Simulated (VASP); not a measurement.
All values below come from r2SCAN meta-GGA, VASP's PBE PAW potentials (set 64) (plane waves; VASP 6.6.1). For the first row: Settings: 400 eV cut-off, 7×7×7 Γ-centred mesh, tetrahedra with Blöchl corrections, potentials V_sv Ge_d.

```
system                    energy (eV/atom)
------------------------  ----------------
V3Ge (space group Pm-3n)          -14.4509
V (bcc)                           -14.1347
Ge (diamond)                      -13.8670
```

The references are the elements' solids at the same level; no temperature or zero-point terms are added. The V3Ge run had a spin-polarised start and ended ferromagnetic, with 1.74 μB per eight-atom cell, whereas real V3Ge has no magnetic order; the energy is that of the magnetic state. V and Ge were run without moments.

Problem. What is the formation energy per atom of V$_{3}$Ge?

Solution. The references average (6×(-14.1347) + 2×(-13.8670))/8 = -14.0678 eV, so the formation energy is -14.4509 − (-14.0678) = -0.383 eV/atom.
